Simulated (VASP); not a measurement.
All values below come from HSE06 screened hybrid, VASP's PBE PAW potentials (set 64) (plane waves; VASP).

The input files of a VASP run:

**INCAR**
```
LCHARG = .False.
AEXX = 0.25
ISMEAR = 0
LHFCALC = .True.
NELMIN = 4
SYSTEM = Al36N36
PREC = Normal
LORBIT = 11   # lm-projected
LASPH = .True.   # aspherical one-centre terms
EDIFF = 1E-5   # SCF stop (eV)
LREAL = Auto   # projection in real space or not
ISYM = 0
LWAVE = .False.
GGA = PE   # PBE
SIGMA = 0.05   # width (eV)
PRECFOCK = Fast
ALGO = Normal   # blocked Davidson
NEDOS = 601
HFSCREEN = 0.2
NELM = 50   # most electronic steps
ENCUT = 500
```

**POSCAR**
```
Al36N36
1
    4.7214402325    -8.1587347355    -0.0001742292
    4.7213727925     8.1587074162     0.0000213710
   -0.0002585493     0.0000768346    10.0653746420
Al N
36 36
Direct
  0.2311137383   0.1206587499   0.2063688931
  0.1275830172   0.2355209348   0.9583005633
  0.2311647752   0.1209115278   0.7062767849
  0.1273851906   0.2357991255   0.4579201521
  0.2327094386   0.4547949193   0.2066218648
  0.1212778737   0.5659954842   0.9564898385
  0.2326627506   0.4549056991   0.7066235724
  0.1211592331   0.5662866707   0.4565390180
  0.2311441858   0.7874114835   0.2064246725
  0.1202575886   0.8982924740   0.9567884785
  0.2312352439   0.7876624328   0.7063715241
  0.1202922168   0.8985920413   0.4566290567
  0.5576466571   0.1165008223   0.2078312116
  0.4540303106   0.2312848421   0.9562131589
  0.5576994631   0.1165990008   0.7078424188
  0.4542363417   0.2319920249   0.4563047732
  0.5649492247   0.4537090073   0.2068225797
  0.4539895792   0.5646403128   0.9566766930
  0.5650350199   0.4539912155   0.7067633773
  0.4538391925   0.5649567960   0.4566051466
  0.5639401539   0.7859672155   0.2064100363
  0.4525639875   0.8973506211   0.9564499857
  0.5638948747   0.7861479648   0.7064859011
  0.4526579065   0.8977639670   0.4561997504
  0.8957767238   0.1229516371   0.2734073100
  0.7894413632   0.2291663617   0.0235104369
  0.8957093577   0.1231985921   0.7736168707
  0.7895977397   0.2294964139   0.5233141004
  0.9021537018   0.4608876440   0.2079714793
  0.7870623882   0.5643396950   0.9562720004
  0.9022117346   0.4611996405   0.7079250669
  0.7871504572   0.5648457216   0.4560931714
  0.8980355887   0.7876554624   0.2061450005
  0.7829877557   0.8909881233   0.9578647359
  0.8981503276   0.7879095454   0.7061185519
  0.7829832381   0.8913616356   0.4580426037
  0.2313505108   0.7877155628   0.5153297400
  0.7830661169   0.8916925807   0.2647803368
  0.2319407556   0.1199973949   0.0159292386
  0.1271051892   0.2358833225   0.7650562432
  0.2326632577   0.4557527512   0.5162215510
  0.1220734477   0.5661434797   0.2662410216
  0.2326995152   0.4556099074   0.0163344502
  0.1221134492   0.5663273646   0.7661200445
  0.8985365875   0.7869485581   0.5156808845
  0.1200948095   0.8986286552   0.2652988792
  0.2312353314   0.7872908155   0.0154712051
  0.1201417869   0.8988231511   0.7653256148
  0.5582814064   0.1168318388   0.5146436310
  0.4531846394   0.2319609590   0.2658375506
  0.5581324679   0.1163545976   0.0146488320
  0.4532439660   0.2320621897   0.7657646698
  0.5650785737   0.4538863310   0.5153605207
  0.1269502389   0.2355985269   0.2647381249
  0.5650810474   0.4533519074   0.0154164462
  0.4539798039   0.5648439426   0.7656024458
  0.4540010983   0.5647821193   0.2655214792
  0.4525225438   0.8965735225   0.2658979541
  0.5631525178   0.7858799952   0.0161134061
  0.4525521794   0.8967094860   0.7661237549
  0.2320145702   0.1204914503   0.5157439709
  0.7879500218   0.2307030860   0.2176950862
  0.8971961201   0.1212833948   0.9679168313
  0.7879479309   0.2308384273   0.7176932001
  0.9020954431   0.4607511080   0.5147419154
  0.7867985169   0.5655713767   0.2656841219
  0.9021257543   0.4603767458   0.0147906413
  0.7867454593   0.5657002677   0.7657788703
  0.5629685451   0.7862314187   0.5161307289
  0.8972315821   0.1216212953   0.4675570793
  0.8984238827   0.7865539247   0.0156975626
  0.7831014144   0.8919229668   0.7646922948
```

File KPOINTS:
```
Automatic mesh
0
Gamma
1 1 1
0 0 0
```

POTCAR, in this order: Al N (PBE.64 set). Program: vasp_gam. Read from the step before: WAVECAR.

Output of the run:

OSZICAR:
```
       N       E                     dE             d eps       ncg     rms          rms(c)
DAV:   1    -0.624515297972E+03   -0.62452E+03   -0.17867E+01   472   0.901E+00    0.505E+01
DAV:   2    -0.624630823581E+03   -0.11553E+00   -0.33277E-01   440   0.146E+00    0.342E+01
DAV:   3    -0.624612229713E+03    0.18594E-01   -0.78569E-03   416   0.245E-01    0.209E+01
DAV:   4    -0.624604668154E+03    0.75616E-02   -0.29458E-03   424   0.113E-01    0.124E+01
DAV:   5    -0.624602311909E+03    0.23562E-02   -0.83097E-04   408   0.612E-02    0.727E+00
DAV:   6    -0.624601517298E+03    0.79461E-03   -0.21373E-04   408   0.394E-02    0.421E+00
DAV:   7    -0.624601257757E+03    0.25954E-03   -0.77882E-05   408   0.248E-02    0.243E+00
DAV:   8    -0.624601178718E+03    0.79039E-04   -0.21389E-05   272   0.140E-02    0.142E+00
DAV:   9    -0.624601156554E+03    0.22164E-04   -0.13833E-05   216   0.110E-02    0.816E-01
DAV:  10    -0.624601152408E+03    0.41457E-05   -0.51167E-06   216   0.608E-03
   1 F= -.62460115E+03 E0= -.62460115E+03  d E =-.216412E-12
```

File OUTCAR:
```
------------------------ aborting loop because EDIFF is reached ----------------------------------------
  volume of cell :      775.45
      direct lattice vectors                 reciprocal lattice vectors
     4.721440233 -8.158734735 -0.000174229     0.105900469 -0.061283677  0.000003188
     4.721372793  8.158707416  0.000021371     0.105900823  0.061284553  0.000002252
    -0.000258549  0.000076835 10.065374642     0.000001608 -0.000001191  0.099350500
  FREE ENERGIE OF THE ION-ELECTRON SYSTEM (eV)
  ---------------------------------------------------
  free  energy   TOTEN  =      -624.6011524084 eV

  energy  without entropy=     -624.6011524084  energy(sigma->0) =     -624.60115241

  exchange ACFDT corr.  =         0.00000000  see jH, gK, PRB 81, 115126

 total charge

# of ion       s       p       d       tot
------------------------------------------
    1        0.411   0.445   0.000   0.856
    2        0.412   0.450   0.000   0.862
    3        0.411   0.444   0.000   0.855
    4        0.412   0.451   0.000   0.863
    5        0.411   0.446   0.000   0.857
    6        0.411   0.446   0.000   0.857
    7        0.411   0.446   0.000   0.857
    8        0.411   0.446   0.000   0.857
    9        0.410   0.442   0.000   0.852
   10        0.409   0.440   0.000   0.849
   11        0.410   0.442   0.000   0.852
   12        0.409   0.440   0.000   0.849
   13        0.412   0.451   0.000   0.862
   14        0.411   0.445   0.000   0.855
   15        0.412   0.451   0.000   0.862
   16        0.411   0.445   0.000   0.855
   17        0.409   0.440   0.000   0.849
   18        0.410   0.442   0.000   0.852
   19        0.409   0.440   0.000   0.849
   20        0.410   0.442   0.000   0.853
   21        0.411   0.446   0.000   0.857
   22        0.411   0.446   0.000   0.857
   23        0.411   0.446   0.000   0.857
   24        0.411   0.446   0.000   0.857
   25        0.413   0.454   0.000   0.867
   26        0.413   0.454   0.000   0.866
   27        0.413   0.453   0.000   0.866
   28        0.413   0.453   0.000   0.866
   29        0.412   0.451   0.000   0.862
   30        0.411   0.445   0.000   0.855
   31        0.412   0.450   0.000   0.862
   32        0.411   0.444   0.000   0.855
   33        0.411   0.445   0.000   0.855
   34        0.412   0.451   0.000   0.863
   35        0.411   0.444   0.000   0.855
   36        0.412   0.450   0.000   0.862
   37        1.217   2.642   0.000   3.858
   38        1.219   2.649   0.000   3.868
   39        1.217   2.644   0.000   3.861
   40        1.219   2.648   0.000   3.867
   41        1.217   2.644   0.000   3.861
   42        1.217   2.644   0.000   3.862
   43        1.217   2.644   0.000   3.862
   44        1.217   2.644   0.000   3.862
   45        1.217   2.644   0.000   3.861
   46        1.216   2.637   0.000   3.853
   47        1.217   2.642   0.000   3.859
   48        1.216   2.636   0.000   3.852
   49        1.219   2.648   0.000   3.868
   50        1.217   2.644   0.000   3.861
   51        1.219   2.649   0.000   3.868
   52        1.217   2.643   0.000   3.861
   53        1.216   2.636   0.000   3.852
   54        1.219   2.649   0.000   3.868
   55        1.216   2.636   0.000   3.852
   56        1.217   2.642   0.000   3.858
   57        1.217   2.642   0.000   3.859
   58        1.217   2.645   0.000   3.862
   59        1.217   2.645   0.000   3.862
   60        1.217   2.644   0.000   3.862
   61        1.217   2.643   0.000   3.860
   62        1.222   2.656   0.000   3.878
   63        1.222   2.655   0.000   3.877
   64        1.222   2.655   0.000   3.877
   65        1.219   2.649   0.000   3.868
   66        1.217   2.644   0.000   3.861
   67        1.219   2.649   0.000   3.868
   68        1.217   2.643   0.000   3.860
   69        1.217   2.644   0.000   3.862
   70        1.222   2.656   0.000   3.878
   71        1.217   2.644   0.000   3.861
   72        1.219   2.649   0.000   3.868
--------------------------------------------------
tot         58.640 111.303   0.000 169.943
```
(Selected blocks of OUTCAR.)

The cell is a supercell, built from AlN (wurtzite).
